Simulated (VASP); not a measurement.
## Ca3CuCl8 (a cell with a defect): single point with PBE

The system is Ca3CuCl8 (a cell with a defect).

```xyz
12
Lattice="6.2400 0.0000 0.0000 0.0000 6.4300 0.0000 0.0000 0.0000 8.4000" Properties=species:S:1:pos:R:3 pbc="T T T"
Ca    0.0000    0.0000    0.0000
Ca    0.0000    0.0000    4.2000
Ca    3.1200    3.2150    6.3000
Cu    3.1200    3.2150    2.1000
Cl    1.7160    2.0897    0.0000
Cl    1.7160    2.0897    4.2000
Cl    4.5240    4.3403    0.0000
Cl    4.5240    4.3403    4.2000
Cl    4.8360    1.1252    2.1000
Cl    4.8360    1.1252    6.3000
Cl    1.4040    5.3047    2.1000
Cl    1.4040    5.3047    6.3000
```

The cell was built by a generator and needn't be a form met in nature.

```yaml
Program: VASP 6.6.1
Task: single point
Functional: PBE
Potentials_or_basis: VASP PAW PBE potentials, release 64 (Ca_sv, Cu, Cl)
Cutoff: 520 eV
k_mesh: 3 × 3 × 2
Occupations: gaussian, width 0.02 eV
Spin: collinear spin, typed start
Starting_moments: "[0.0, 0.0, 0.0, 1.0, 0.0, 0.0, 0.0, 0.0, 0.0, 0.0, 0.0, 0.0] μB"
```

| Property | Result |
| --- | --- |
| Pressure | -1.3 GPa |
| Largest force | 0.754 eV/Å |
| Band gap on the k mesh | none (metal or under the smearing width) |
| Net moment | 1.00 μB per cell |
| Site moments | Ca +0.00, -0.00; Cu +0.49; Cl +0.06, +0.07, +0.01 μB |
| Valence electrons inside the program's atomic spheres | Ca 8.09; Cu 9.47; Cl 5.13, 5.12, 5.18 |

Forces on the atoms (eV/Å):
```
Ca   0.000  0.000  0.006
Ca   0.000  0.000 -0.006
Ca   0.000  0.000  0.000
Cu   0.000  0.000  0.000
Cl   0.427  0.387  0.486
Cl   0.427  0.387 -0.486
Cl  -0.427 -0.387  0.486
Cl  -0.427 -0.387 -0.486
Cl  -0.434  0.535  0.000
Cl   0.152 -0.152  0.000
Cl   0.434 -0.535  0.000
Cl  -0.152  0.152  0.000
```

Stress tensor (GPa, compression positive):
```
-1.08  0.61  0.00
 0.61 -0.87  0.00
 0.00  0.00 -1.91
```

Levels at points of the mesh, in eV from the Fermi level:
Spin up:
```tsv
k point	band 47	band 48	band 49	band 50	band 51	band 52
(0.00, 0.00, 0.00)	-0.41	-0.40	-0.27	3.58	5.33	5.98
(0.00, 0.00, 0.50)	-0.48	-0.44	-0.33	3.94	5.74	5.94
```
Spin down:
| k point | band 45 | band 46 | band 47 | band 48 | band 49 | band 50 | band 51 | band 52 |
| --- | --- | --- | --- | --- | --- | --- | --- | --- |
| (0.00, 0.00, 0.00) | -0.37 | -0.36 | -0.32 | -0.20 | 0.02 | 3.65 | 5.34 | 6.00 |
| (0.00, 0.00, 0.50) | -0.47 | -0.46 | -0.43 | -0.20 | 0.01 | 4.03 | 5.74 | 5.94 |

Wall time 12 min on 1 thread of Intel(R) Xeon(R) Platinum 8559C (Emerald Rapids) (shared host), peak memory 0.68 GiB.

Caveat: the k mesh is coarse (spacing up to 0.37 Å⁻¹), so the values aren't converged; semilocal functionals often make such compounds metallic where correlation or magnetic order opens a gap, which also shifts bond lengths. With open d or f shells a metallic result of PBE can be an artefact of self-interaction; +U or a hybrid may open a gap.
